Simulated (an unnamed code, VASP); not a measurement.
**One calculation of CaBrCl, two programs**

```
Ca Cl Br
1.0
     4.13856    0.00000    0.00000
    -2.06928    3.58409    0.00000
     0.00000    0.00000   32.00000
Ca Cl Br
1 1 1
Direct
  0.00000 0.00000 0.50258
  0.33333 0.66667 0.54561
  0.66667 0.33333 0.45181
```

The cell was built by a generator and needn't be a form met in nature.

Alike in both runs: functional PBE; dispersion D3(BJ); k mesh 6 × 6 × 1; occupations gaussian, width 0.1 eV; no spin polarisation.

The unnamed code relaxed the structure, and its values are those at the end. VASP's run is a single point on that final structure, the one shown.

|  | VASP | unnamed code |
| --- | --- | --- |
| version | VASP 6.6.1 | unnamed code |
| potentials or method | VASP PAW PBE potentials, release 64 (Ca_sv, Cl, Br) | scalar-relativistic, plane waves, PAW |
| plane-wave cutoff (eV) | 520 | 420 |
| valence electrons in the cell | 24 | 24 |

```tsv
	VASP	unnamed code	unnamed code less VASP
gap on the k mesh at the Fermi level (eV)	5.13	5.13	-0.003
least direct gap on the mesh (eV)	5.51	5.52	+0.004
rms of the force components (eV/Å)	0.008	0.000	-0.0078
```

Cost of the runs:

|  | unnamed code | VASP |
| --- | --- | --- |
| wall time | 52 s | not given |
| run on | 1 thread | 1 core |
| processor | not recorded | Intel Xeon Platinum 8488C (Sapphire Rapids) |
| launch command | `dft run input.yaml --threads 1 --pin off --max-ram 3072MiB --backend cpu --events-out ev --progress --plain --runs-dir out` | `mpirun -np 1 vasp_std > vasp.out` |

Each run was timed once on a shared host, so it is rough. The unnamed code's time covers its whole relaxation, of 7 steps. The unnamed code was a development build.
